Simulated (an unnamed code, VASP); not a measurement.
**Ti2NF2 in two plane-wave programs**

Aim: how closely do two programs agree when they are given the same cell, functional and k mesh? The cell is taken from a series of runs on this material, whose earlier steps may have relaxed, scaled, displaced or heated it; both programs get it as it stands.

Calculated with the unnamed code; plane waves, with VASP 6.6.1 beside it; PBEsol.

## 1. Set-up

The cell holds 5 atoms: 1 N, 2 Ti and 2 F. Cell: a = 3.040 Å, b = 3.040 Å, c = 20.000 Å, α = 90.0°, β = 90.0°, γ = 120.0°. Vacuum lies along c.

## 2. VASP: single point, PBEsol

A single point takes one fixed geometry, so differences don't come from the geometry; what else differs is listed under the comparison.

Lines of VASP's logs that name or quote its potential files are left out.

Input file INCAR:

```
SYSTEM = Ti2NF2
PREC = Accurate
ENCUT = 520
EDIFF = 1E-06
NELM = 120
ISMEAR = 0
SIGMA = 0.1
LREAL = .FALSE.
ALGO = Normal
GGA = PS
NBANDS = 27
LASPH = .TRUE.
LORBIT = 11
LWAVE = .FALSE.
LCHARG = .FALSE.
ISIF = 2
LDIPOL = .TRUE.
IDIPOL = 3
DIPOL = 0.5 0.5 0.5
LVHAR = .TRUE.
GGA_COMPAT = .FALSE.
NELMDL = -8
KPAR = 2
```

Input file POSCAR:

```
Ti2NF2
1.0
    3.0400000000      0.0000000000      0.0000000000
   -1.5200000000      2.6327200000      0.0000000000
    0.0000000000      0.0000000000     20.0000000000
N Ti F
1 2 2
Direct
    0.0000000000      0.0000000000      0.5000000000
    0.3333333333      0.6666666667      0.5600000000
    0.6666666667      0.3333333333      0.4400000000
    0.6666666667      0.3333333333      0.6175000000
    0.3333333333      0.6666666667      0.3825000000
```

Input file KPOINTS:

```
Automatic mesh
0
Gamma
6 6 1
0 0 0
```

Potentials, in the order of the species: N, Ti_sv and F (PBE family, release 64).

Started as:

```
mpirun -np 2 vasp_std
```

Numbers of over 12 decimals in the logs are rounded to 6 here.

Log:

```text
[banner, memory and clock lines left out]
running    2 mpi-ranks, on    1 nodes
 distrk:  each k-point on    1 cores,    2 groups
 distr:  one band on    1 cores,    1 groups

 POSCAR found type information on POSCAR N TiF
 POSCAR found :  3 types and       5 ions
|                                                                             |
|               ----> ADVICE to this user running VASP <----                  |
|                                                                             |
|     You enforced a specific xc type in the INCAR file but a different       |
|     [... a line on the potential file left out ...]
|     I HOPE YOU KNOW WHAT YOU ARE DOING!                                     |
|                                                                             |

 LDA part: xc-table for (Slater+PW92), standard interpolation
 POSCAR, INCAR and KPOINTS ok, starting setup
 FFT: planning ... GRIDC
 FFT: planning ... GRID_SOFT
 FFT: planning ... GRID
 WAVECAR not read
 entering main loop
       N       E                     dE             d eps       ncg     rms          rms(c)
DAV:   1     0.553551110429E+03    0.55355E+03   -0.22741E+04   426   0.152E+03
DAV:   2     0.320903200332E+02   -0.52146E+03   -0.50988E+03   449   0.464E+02
DAV:   3    -0.430691835376E+02   -0.75160E+02   -0.74419E+02   530   0.172E+02
DAV:   4    -0.493137102779E+02   -0.62445E+01   -0.62085E+01   644   0.466E+01
DAV:   5    -0.497792665799E+02   -0.46556E+00   -0.46540E+00   548   0.806E+00
DAV:   6    -0.497928365881E+02   -0.13570E-01   -0.13568E-01   580   0.182E+00
DAV:   7    -0.497936310373E+02   -0.79445E-03   -0.79390E-03   556   0.289E-01
DAV:   8    -0.497936437193E+02   -0.12682E-04   -0.12653E-04   588   0.452E-02    0.220E+01
DAV:   9    -0.420332357606E+02    0.77604E+01   -0.61706E+01   498   0.659E+01    0.804E+00
DAV:  10    -0.417548007098E+02    0.27844E+00   -0.50524E+00   498   0.170E+01    0.478E+00
DAV:  11    -0.416732941969E+02    0.81507E-01   -0.58484E-01   441   0.516E+00    0.880E-01
DAV:  12    -0.416676644979E+02    0.56297E-02   -0.10373E-01   520   0.223E+00    0.662E-01
DAV:  13    -0.416618743911E+02    0.57901E-02   -0.14970E-02   465   0.101E+00    0.218E-01
DAV:  14    -0.416595642128E+02    0.23102E-02   -0.27033E-03   489   0.378E-01    0.813E-02
[...]
DAV:  19    -0.416603323264E+02   -0.12264E-03   -0.29995E-05   437   0.352E-02    0.597E-03
DAV:  20    -0.416604252528E+02   -0.92926E-04   -0.69947E-06   363   0.183E-02    0.416E-03
DAV:  21    -0.416604828161E+02   -0.57563E-04   -0.41667E-06   383   0.114E-02    0.132E-03
DAV:  22    -0.416605344939E+02   -0.51678E-04   -0.53566E-06   400   0.681E-03    0.206E-03
DAV:  23    -0.416605526918E+02   -0.18198E-04   -0.10531E-06   287   0.540E-03    0.126E-03
DAV:  24    -0.416605605395E+02   -0.78477E-05   -0.39181E-07   270   0.368E-03    0.550E-04
DAV:  25    -0.416605616652E+02   -0.11257E-05   -0.62248E-08   227   0.156E-03    0.203E-04
DAV:  26    -0.416605622275E+02   -0.56234E-06   -0.49549E-08   216   0.104E-03
   1 F= -.41660562E+02 E0= -.41654552E+02  d E =-.120213E-01
```

Hardware: 2 MPI ranks of Intel Xeon 6975P-C (Granite Rapids), shared host.

From OUTCAR (step 2):

```text
ion  position               nearest neighbor table
   1  0.000  0.000  0.500-   2 2.13   3 2.13   3 2.13   2 2.13   3 2.13   2 2.13
   2  0.333  0.667  0.560-   4 2.10   4 2.10   4 2.10   1 2.13   1 2.13   1 2.13
   3  0.667  0.333  0.440-   5 2.10   5 2.10   5 2.10   1 2.13   1 2.13   1 2.13
   4  0.667  0.333  0.617-   2 2.10   2 2.10   2 2.10
   5  0.333  0.667  0.383-   3 2.10   3 2.10   3 2.10

  LATTYP: Found a hexagonal cell.
 ALAT       =     3.0400000000
 C/A-ratio  =     6.5789473684

 Subroutine GETGRP returns: Found 12 space group operations
 (whereof 12 operations were pure point group operations)

The static configuration has the point symmetry D_3d.

 Found      7 irreducible k-points:

   k-points           NKPTS =      7   k-points in BZ     NKDIM =      7   number of bands    NBANDS=     27

   dimension x,y,z NGX =    24 NGY =   24 NGZ =  150
   dimension x,y,z NGXF=    48 NGYF=   48 NGZF=  300

   ENCUT  =  520.0 eV  38.22 Ry    6.18 a.u.   5.65  5.65 37.19*2*pi/ulx,y,z

   NELECT =      43.0000    total number of electrons

 k-points in reciprocal lattice and weights: Automatic mesh
   0.00000000  0.00000000  0.00000000       0.028
   0.16666667  0.00000000  0.00000000       0.167
   0.33333333 -0.00000000  0.00000000       0.167
   0.50000000 -0.00000000  0.00000000       0.083
   0.16666667  0.16666667  0.00000000       0.167
   0.33333333  0.16666667  0.00000000       0.333
   0.33333333  0.33333333  0.00000000       0.056

 dipolmoment           0.000000      0.000000     -0.000000 electrons x Angstroem

 average (electrostatic) potential at core
       1 -69.4501       2 -81.2537       3 -81.2537       4 -81.8945       5 -81.8945

 E-fermi :   0.6110

 k-point     1 :       0.0000    0.0000    0.0000
  band No.  band energies     occupation
    ...
     19      -3.6884      2.00000
     20      -3.6884      2.00000
     21       0.1119      2.00000
     22       0.1120      2.00000
     23       0.1928      2.00000
     24       1.4074      0.00000
     25       1.4074      0.00000
     26       1.6200      0.00000
     27       1.7471      0.00000

 k-point     2 :       0.1667    0.0000    0.0000
  band No.  band energies     occupation
    ...
     19      -4.4945      2.00000
     20      -3.9011      2.00000
     21      -0.4143      2.00000
     22       0.5364      1.70873
     23       0.5461      1.64147
     24       1.3025      0.00000
     25       1.6416      0.00000
     26       1.6495      0.00000
     27       1.9250      0.00000

 k-point     3 :       0.3333   -0.0000    0.0000
  band No.  band energies     occupation
    ...
     17      -7.2506      2.00000
     18      -5.4363      2.00000
     19      -4.6864      2.00000
     20      -4.1402      2.00000
     21      -1.2347      2.00000
     22       1.1790      0.00000
     23       1.3636      0.00000
     24       1.4285      0.00000
     25       1.9592      0.00000
     26       2.1080      0.00000
    ...

  Total       -2.4690700     -2.4690752     -3.6861423     -0.0000000     -0.0000000     -0.0000000
  in kB      -24.7135843    -24.7136363    -36.8955871     -0.0000000     -0.0000000     -0.0000000
  external PRESSURE =     -28.7742692 kB  Pullay stress =       0.0000000 kB

  energy-cutoff  :      520.00
  volume of cell :      160.07
      direct lattice vectors                 reciprocal lattice vectors
     3.040000000  0.000000000  0.000000000     0.328947368  0.189917652  0.000000000
    -1.520000000  2.632720000  0.000000000     0.000000000  0.379835303  0.000000000
     0.000000000  0.000000000 20.000000000     0.000000000  0.000000000  0.050000000

 POSITION                                       TOTAL-FORCE (eV/Angst)
 -----------------------------------------------------------------------------------
      0.00000      0.00000     10.00000         0.000000      0.000000      0.000000
     -0.00000      1.75515     11.20000         0.000000      0.000000     -3.207510
      1.52000      0.87757      8.80000        -0.000000     -0.000000      3.207510
      1.52000      0.87757     12.35000         0.000000     -0.000000      0.879343
     -0.00000      1.75515      7.65000        -0.000000      0.000000     -0.879343
 -----------------------------------------------------------------------------------
    total drift:                                0.000000     -0.000000      0.000000

  FREE ENERGIE OF THE ION-ELECTRON SYSTEM (eV)
  ---------------------------------------------------
  free  energy   TOTEN  =       -41.6605622275 eV

  energy  without entropy=      -41.6485409520  energy(sigma->0) =      -41.65455159

 vacuum level on the upper side and lower side of the slab         4.072         4.072

 total charge
# of ion       s       p       d       tot
------------------------------------------
    1        1.234   2.465   0.000   3.699
    2        2.153   6.159   1.995  10.307
    3        2.153   6.159   1.995  10.307
    4        1.734   4.363   0.000   6.097
    5        1.734   4.363   0.000   6.097
--------------------------------------------------
tot          9.008  23.509   3.991  36.507

[... 3 further parts left out ...]
```

This run has no spin polarisation, so a moment on Ti, if there is one, isn't seen. Its electron count is odd, so without a moment it is a metal by construction.

## 3. The unnamed code: single point, PBEsol

The unnamed code runs on its default PAW (the set named soft_2) files.

The same cell, functional, mesh and smearing now go to the unnamed code, which takes its cutoff from its data sets.

Input file input.yaml:

```yaml
crystal:
  lattice:
    - [3.04, 0.0, 0.0]
    - [-1.52, 2.63272, 0.0]
    - [0.0, 0.0, 20.0]
  atoms:
    - { symbol: "N", position: [0.0, 0.0, 0.5] }
    - { symbol: Ti, position: [0.333333, 0.666667, 0.56] }
    - { symbol: Ti, position: [0.666667, 0.333333, 0.44] }
    - { symbol: F, position: [0.666667, 0.333333, 0.6175] }
    - { symbol: F, position: [0.333333, 0.666667, 0.3825] }
  periodic: [true, true, false]
kpoints:
  mp_grid: { grid: [6, 6, 1] }
hamiltonian:
  xc: pbesol
scf:
  occupations: { method: gaussian, width: 0.1 }
output:
  forces: true
  stress: true
  eigenvalues: true
```

Started as:

```
dft run input.yaml --threads 8 --pin off --max-ram 14336MiB --backend cpu --events-out ev --progress --plain --runs-dir out
```

Log:

```text
Warning: crystal.periodic: the lattice vector that does not repeat stood 0.000° off the slab's normal, 20.000 Å along it as the deck builds it. The run solves the slab on a vector along the normal, 33.200 Å long, with every atom where it was (on the deck's vector they left 15.30 Å outside them, and the widest stretch free of ions among them is 1.20 Å). A fractional position that the run reports is one of the run's ce [...]
Warning: the atoms were moved onto the symmetric positions of the space group found under crystal.symmetry.tolerance 1.0e-5 (fractional; no operation is sought that the atoms, as they stand in a round, miss by more than twice it, and no atom is moved by as much as it), and the run uses the moved positions. Before a round's move an operation carried an atom to 3.04e-6 Å from where it should land, the largest such dist [...]
crystal.periodic: the lattice vector that does not repeat stood 0.000° off the slab's normal, 20.000 Å along it as the deck builds it. The run solves the slab on a vector along the normal, 33.200 Å long, with every atom where it was (on the deck's vector they left 15.30 Å outside them, and the widest stretch free of ions among them is 1.20 Å). A fractional position that the run reports is one of the run's cell, which [...]
Engine: dft, aarch64-unknown-linux-gnu
Pseudopotentials: kind: paw
Pseudopotential: N, paw, valence charge 5, recommended cutoff 420 eV (normal), N.paw
Pseudopotential: Ti, paw, valence charge 12, recommended cutoff 420 eV (normal), Ti.paw
Pseudopotential: F, paw, valence charge 7, recommended cutoff 420 eV (normal), F.paw
Functional definition: PBEsol
  exchange = pbesol_x
  correlation = pbesol_c
Crystal: 5 atoms, lattice volume = 265.715 Å³
Basis set: ecut = 420 eV, 5151 PW (Γ), exchange–correlation on 48×48×450 points (8 copies of the dense FFT grid, shifted against one another)
Bands: 27, of which v1, the nominal top of the filled ones, is band 22 counted from 1 (21 counted from 0)
Symmetry: 12 space group operations
Space group: P-3m1 (ITA 164), of the structure as read, at distance tolerance 6.4e-5 Å
k-points: 7 of 36
Non-local potential: N, projectors of the file, l = 0: 2, l = 1: 2, l = 2: 1
Non-local potential: Ti, projectors of the file, l = 0: 3, l = 1: 2, l = 2: 3, l = 3: 1
Non-local potential: F, projectors of the file, l = 0: 2, l = 1: 2, l = 2: 1
PAW form: soft (Blöchl's): semilocal exchange-correlation on the pseudo side does not see the compensation charge
PAW frozen core: N, regenerated for the run's functional, and the local potential with it (the file was generated under x = pbe(κ = 0.804, μ = 0.219515), c = pbe(β = 0.066725))
PAW frozen core: Ti, regenerated for the run's functional, and the local potential with it (the file was generated under x = pbe(κ = 0.804, μ = 0.219515), c = pbe(β = 0.066725))
PAW frozen core: F, regenerated for the run's functional, and the local potential with it (the file was generated under x = pbe(κ = 0.804, μ = 0.219515), c = pbe(β = 0.066725))
PAW one-centre angular grid: N, 110 points (default); XC on 64 Gauss nodes
PAW one-centre angular grid: Ti, 590 points (default); XC on 64 Gauss nodes
PAW one-centre angular grid: F, 110 points (default); XC on 64 Gauss nodes
Initial density: superposition of atomic densities (neutral atoms: chi_scale 0, normalization atom), corrected by the library's trained network
Initial wavefunctions: pseudopotential atomic-orbital guess
Functional: x = pbesol(κ = 0.804, μ = 0.123457), c = pbesol(β = 0.046)
SCF iter   1: F=—  HF=-6934.066366 eV  |F-HF|=—  |Δ(HF+E_count)|=         —  Δρ=6.22e-3  dr2=8.24e-2  ethr=1.77e-3  ⟨swp⟩=10.7  Hψ=1233  notcnv=0
preconditioner: auto → LDOS  [insulator: Δε(μ)=0.412 eV  Ē_g=8.270 eV  σ=0.100 eV  W_gap=0.83  n_scr=20 (ndim 8)  ℏωp=10.9 eV  f_vac=0.781  D(μ)=2.41/eV (n_scr^D=12)  ε∞_Penn≈2.7  β→1.0]
SCF iter   2: F=—  HF=-6934.071865 eV  |F-HF|=—  |Δ(HF+E_count)|=   5.50e-3  Δρ=6.64e-3  dr2=9.77e-2  ethr=1.92e-4  ⟨swp⟩=4.0  Hψ=601  notcnv=0  defer=4
SCF iter   3: F=—  HF=-6934.047837 eV  |F-HF|=—  |Δ(HF+E_count)|=   2.40e-2  Δρ=6.96e-4  dr2=1.48e-3  ethr=1.92e-4  ⟨swp⟩=2.0  Hψ=300  notcnv=0  defer=4
SCF iter   4: F=—  HF=-6934.047649 eV  |F-HF|=—  |Δ(HF+E_count)|=   1.88e-4  Δρ=2.02e-4  dr2=9.03e-5  ethr=3.43e-6  ⟨swp⟩=4.1  Hψ=432  notcnv=0  defer=4
SCF iter   5: F=—  HF=-6934.047678 eV  |F-HF|=—  |Δ(HF+E_count)|=   2.87e-5  Δρ=5.89e-5  dr2=6.51e-6  ethr=2.10e-7  ⟨swp⟩=3.4  Hψ=398  notcnv=0  defer=4
SCF iter   6: F=—  HF=-6934.047680 eV  |F-HF|=—  |Δ(HF+E_count)|=   2.17e-6  Δρ=1.46e-5  dr2=3.47e-7  ethr=1.51e-8  ⟨swp⟩=3.1  Hψ=417  notcnv=0  defer=4
SCF iter   7: F=-6934.047682 eV  HF=-6934.047682 eV  |F-HF|=3.94e-7  |Δ(HF+E_count)|=   1.95e-6  Δρ=3.75e-6  dr2=1.44e-8  ethr=2.33e-10  ⟨swp⟩=14.6  Hψ=1221  notcnv=0
SCF 1 converged in 7 iterations: F = -6934.047682 eV  dr2 = 1.44e-8
  greatest PAW one-centre occupation: 0.999 electrons in one spin orbital (limit 2), on the Ti atom at site 2 (counted from 0), in its partial waves of l = 0
SCF converged after 7 iterations
Free energy (F): -6934.047682 eV
Harris-Foulkes:  -6934.047682 eV  (|F-HF|=3.94e-7)
Internal energy: -6934.035690 eV  (E = F + TS)
E sigma→0 (E₀):  -6934.041686 eV
Entropy (-TS):   -0.011992 eV (-2.398 meV/atom)
Fermi energy:    -3.407664 eV
--- Per-component energies (eV) ---
  E_band       = -1060.189254
  E_kinetic    = 1089.163178
  E_local      = -136167.141184  (includes V_loc(G=0)·N_el)
  E_nonlocal   = 211.695703
  E_hartree    = 67410.400171
  E_xc         = -411.364867
  E_vxc        = -523.531433  (∫ρ·V_xc dr)
  E_paw        = -2554.556038  (= ΣΔE_a)
  E_vpaw       = -491.183307  (= ΣTr[D̂ρ^β])
  E_aug_tail   = 0.004219  (compensation charges beyond the density's cutoff)
  E_ewald      = 63487.371375
  E_core_change = 0.391753  (= ΣΔE_core)
  E_smearing   = -0.011992  (= −TS)
  E_closure    = -0.000000  (closes the sum)
  Σ components = -6934.047682   (vs F -6934.047682, Δ=0.00e0)
--- Forces (eV/Å), atoms counted from 1 ---
  atom   1  N     -0.00000000     0.00000000     0.00000000
  atom   2  Ti    -0.00000000     0.00000000    -3.20879114
  atom   3  Ti     0.00000000    -0.00000000     3.20879114
  atom   4  F      0.00000000    -0.00000000     0.83938831
  atom   5  F     -0.00000000     0.00000000    -0.83938831
  max |Σ_I F_I| component: 9.25e-18 eV/Å
--- 2D stress c σ (N/m, compression-positive) ---
       -5.246796       0.000000       0.000000
        0.000000      -5.246796       0.000000
        0.000000       0.000000       0.000000
  P = ½ c Tr σ = -5.2468 N/m
--- Band table (eV; the first three rows and the last of 7) ---
  k-point 0: bands = [... 18 lower, -7.7180, -7.7180, -3.9064, -3.9064, -3.8274, -2.6100, -2.6100, -2.4057, ... 1 higher]
  k-point 1: bands = [... 18 lower, -8.5230, -7.9297, -4.4353, -3.4827, -3.4719, -2.7172, -2.3737, -2.3672, ... 1 higher]
  k-point 2: bands = [... 18 lower, -8.7185, -8.1681, -5.2581, -2.8416, -2.6542, -2.5877, -2.0563, -1.9065, ... 1 higher]
  k-point 6: bands = [... 18 lower, -9.4915, -8.8745, -3.5495, -3.0737, -3.0737, -2.2668, -2.1062, -2.1062, ... 1 higher]
```

It took 0.77 s on 8 threads of Arm Neoverse V2, shared host.

Reading the cycles: dr2 is the Hartree energy of the density residual (eV), the measure of convergence; HF is the Harris–Foulkes estimate of the energy, which meets the free energy F at convergence.

## 4. Differences

Known differences besides the potentials themselves: the unnamed code cuts the interaction across the vacuum, VASP repeats the sheet with a dipole correction (LDIPOL); the cutoff is 420 eV in the unnamed code and 520 eV in VASP; the unnamed code makes its cores anew for this functional, VASP keeps those of its PBE data sets. Total energies have different zeros and are not compared.

Forces (eV/Å; atoms numbered as in POSCAR):

```
atom       unnamed x, y, z          VASP x, y, z
  N1   0.000, 0.000, 0.000   0.000, 0.000, 0.000
 Ti2  0.000, 0.000, -3.209  0.000, 0.000, -3.208
 Ti3   0.000, 0.000, 3.209   0.000, 0.000, 3.208
  F4   0.000, 0.000, 0.839   0.000, 0.000, 0.879
  F5  0.000, 0.000, -0.839  0.000, 0.000, -0.879
```

The forces differ by 15 meV/Å r.m.s., which is 1.2 % of the r.m.s. force of 1.214 eV/Å (both taken over all components). Where the cell holds vacuum, a pressure given here is an average over it and none of the material.

## 5. What came out

| Property | Result |
| --- | --- |
| r.m.s. force difference (single point, PBEsol) | 1.2 % of the r.m.s. force |

The r.m.s. force difference is 1.2 % of the r.m.s. force (single point, PBEsol), within the 3 % picked in this series as the mark of a large difference. How closely two codes agree says nothing of how well the functional describes the real material.

[Lines on the potential files, build, host, timing and source positions are cut from VASP's logs without a mark.]

[Logs are printed without paths, hosts, clocks, repeated set-up lines and the standing remarks that a program may print on its own settings, such as how far it seeks lower states.]

[Hosts, paths, dates, database ids (printed as entryN), source tags and the programs' standing remarks are cut or masked in the printed files.]

[VASP runs that did not converge can be left out without a line of their own.]
